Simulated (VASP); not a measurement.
Here is a VASP 6.6.1 calculation.

Contents of INCAR:

```
ALGO     = Normal         # electronic algorithm
EDIFF    = 1E-7           # SCF threshold, eV
ENCUT    = 520            # plane-wave cutoff, eV
GGA      = PE             # functional
ISIF     = 2              # what is computed and relaxed
ISMEAR   = 0              # smearing method
LASPH    = True           # aspherical terms in the spheres
LCHARG   = False          # write CHGCAR
LREAL    = False          # projectors in reciprocal space
LWAVE    = False          # write WAVECAR
NBANDS   = 24             # bands
NELM     = 60             # most SCF steps
PREC     = Accurate       # precision mode
SIGMA    = 0.1            # smearing width, eV
```

Contents of KPOINTS:

```
k-points
0
Gamma
  4 4 4
```

File POSCAR:

```
Sr2TeO
1.0
    5.0324616450      0.0000000000      0.0000000000
    0.0000000000      5.0324616450      0.0000000000
    0.0000000000      0.0000000000      4.5853695973
Sr Te O
2 1 1
Direct
    0.5000000000      0.0000000000      0.0000000000
    0.0000000000      0.5000000000      0.0000000000
    0.5000000000      0.5000000000      0.5000000000
    0.0000000000      0.0000000000      0.0000000000
```

Potentials or basis: VASP PAW PBE potentials, release 64 (Sr_sv, Te, O).

The run is started by

```console
$ cat potpaw_PBE.64/Sr_sv/POTCAR potpaw_PBE.64/Te/POTCAR potpaw_PBE.64/O/POTCAR > POTCAR
$ mpirun -np 1 vasp_std > vasp.out
```

Problem. What does it give for the pressure?

Solution. 0.3 GPa.

Problem. Predict the band gap on the k mesh.

Solution. 1.31 eV, direct.

Stress tensor (GPa, compression positive):
```
0.37 0.00 0.00
0.00 0.37 0.00
0.00 0.00 0.17
```

Caveat: spin-orbit coupling is left out, which moves the levels of the heavy elements. A k mesh can miss the band edges.

Cost: the PBE single point behind this (4 atoms in its input) took 32 s (wall time) on one MPI rank of Intel Xeon 6975P-C (Granite Rapids). The host was shared with other jobs, which can slow a run.
